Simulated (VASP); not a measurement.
These are rev-vdW-DF2, VASP's PBE PAW potentials (set 64) (plane waves; VASP 6.6.1) values and carry that method's errors.

VASP input:

### INCAR
```
AGGAC = 0.0
ALGO = Normal
EDIFF = 1E-7
ENCUT = 520
GGA = MK
ISIF = 2
ISMEAR = -5
LASPH = .TRUE.
LCHARG = .TRUE.
LEFG = .TRUE.
LMAXMIX = 6
LORBIT = 11
LREAL = .FALSE.
LUSE_VDW = .TRUE.
LWAVE = .FALSE.
NEDOS = 601
NELM = 100
PARAM1 = 0.1234568
PARAM2 = 0.7114
PREC = Accurate
SYSTEM = HfS2
ZAB_VDW = -1.8867
```

File KPOINTS:
```
Regular mesh
0
Gamma
8 8 5
```

**POSCAR**
```
HfS2
3.6141950
  0.5000000586  -0.8660254464   0.0000000000
  0.5000000586   0.8660254464   0.0000000000
  0.0000000000   0.0000000000   1.6132016309
Hf S
1 2
Cartesian
  0.0000000000   0.0000000000   0.0000000000
  0.5000000586   0.2886757261   0.4021101003
  0.5000000586  -0.2886757261   1.2110915306
```

POTCAR, in this order: Hf_pv S (PBE.64 set). Program: vasp_std.

The resulting files:

OUTCAR:
```
 ion  position               nearest neighbor table
   1  0.000  0.000  0.000-   2 2.54   3 2.54   3 2.54   2 2.54   3 2.54   2 2.54
   2  0.333  0.667  0.249-   1 2.54   1 2.54   1 2.54
   3  0.667  0.333  0.751-   1 2.54   1 2.54   1 2.54
  LATTYP: Found a hexagonal cell.
 ALAT       =     3.6141952392
 C/A-ratio  =     1.6132015241
 Subroutine PRICEL returns:
 Original cell was already a primitive cell.
 Subroutine GETGRP returns: Found 12 space group operations
The static configuration has the point symmetry D_3d.
The dynamic configuration has the point symmetry D_3d.
 Subroutine INISYM returns: Found 12 space group operations
 Subroutine IBZKPT returns following result:
 Found     40 irreducible k-points:

 Following reciprocal coordinates:
            Coordinates               Weight
  0.000000  0.000000  0.000000      1.000000
  0.125000  0.000000  0.000000      6.000000
  0.250000  0.000000  0.000000      6.000000
  0.375000 -0.000000  0.000000      6.000000
  0.500000  0.000000  0.000000      3.000000
  0.125000  0.125000  0.000000      6.000000
  0.250000  0.125000  0.000000     12.000000
...
```

### OSZICAR
```
       N       E                     dE             d eps       ncg     rms          rms(c)
DAV:   1     0.985190933380E+02    0.98519E+02   -0.11333E+04  1208   0.131E+03
DAV:   2    -0.145108342300E+02   -0.11303E+03   -0.11150E+03  1565   0.258E+02
DAV:   3    -0.200234221221E+02   -0.55126E+01   -0.55017E+01  1655   0.512E+01
DAV:   4    -0.200873542738E+02   -0.63932E-01   -0.63916E-01  1571   0.648E+00
DAV:   5    -0.200888100777E+02   -0.14558E-02   -0.14557E-02  1669   0.889E-01    0.497E+01
DAV:   6    -0.183906129194E+02    0.16982E+01   -0.59500E+00  1410   0.120E+01    0.373E+01
DAV:   7    -0.183390062667E+02    0.51607E-01   -0.15507E+00  1634   0.793E+00    0.349E+00
DAV:   8    -0.182971604637E+02    0.41846E-01   -0.19828E-01  1452   0.294E+00    0.169E+00
DAV:   9    -0.182930653115E+02    0.40952E-02   -0.31294E-02  1655   0.110E+00    0.691E-01
DAV:  10    -0.182931567742E+02   -0.91463E-04   -0.28426E-03  1606   0.325E-01    0.293E-01
DAV:  11    -0.182932217021E+02   -0.64928E-04   -0.45476E-04  1613   0.137E-01    0.395E-01
DAV:  12    -0.182931772453E+02    0.44457E-04   -0.17741E-04  1480   0.747E-02    0.551E-02
DAV:  13    -0.182931777474E+02   -0.50208E-06   -0.79115E-06  1778   0.209E-02    0.812E-03
DAV:  14    -0.182931777332E+02    0.14156E-07   -0.45442E-07  1599   0.466E-03
   1 F= -.18293178E+02 E0= -.18293178E+02  d E =0.000000E+00
```

File OUTCAR:
```
------------------------ aborting loop because EDIFF is reached ----------------------------------------
  FORCE on cell =-STRESS in cart. coord.  units (eV):
  Direction    XX          YY          ZZ          XY          YZ          ZX
  --------------------------------------------------------------------------------------
  Total       -0.0056398     -0.0056398     -0.0156889      0.0000000     -0.0000000     -0.0000000
  in kB       -0.1370001     -0.1370001     -0.3811097      0.0000000     -0.0000000     -0.0000000
  external PRESSURE =      -0.2183699 kB  Pullay stress =       0.0000000 kB
  volume of cell :       65.96
      direct lattice vectors                 reciprocal lattice vectors
     1.807097712 -3.129984838  0.000000000     0.276686754 -0.159745183  0.000000000
     1.807097712  3.129984838  0.000000000     0.276686754  0.159745183  0.000000000
     0.000000000  0.000000000  5.830425268     0.000000000  0.000000000  0.171514076
  FREE ENERGIE OF THE ION-ELECTRON SYSTEM (eV)
  ---------------------------------------------------
  free  energy   TOTEN  =       -18.2931777332 eV

  energy  without entropy=      -18.2931777332  energy(sigma->0) =      -18.29317773

 total charge

# of ion       s       p       d       tot
------------------------------------------
    1        0.308   6.530   1.452   8.290
    2        1.345   2.422   0.000   3.767
    3        1.345   2.422   0.000   3.767
--------------------------------------------------
tot          2.997  11.375   1.452  15.824

 Electric field gradients after diagonalization (V/A^2)
 (convention: |V_zz| > |V_xx| > |V_yy|)
----------------------------------------------------------------------
 ion       V_xx      V_yy      V_zz     asymmetry (V_yy - V_xx)/ V_zz
----------------------------------------------------------------------
   1      15.566    15.561   -31.127       0.000
   2       0.553     0.552    -1.105       0.001
   3       0.553     0.552    -1.105       0.001
```
(Selected blocks of OUTCAR.)

The compound is HfS2 in the 1T layered structure. It was relaxed first.
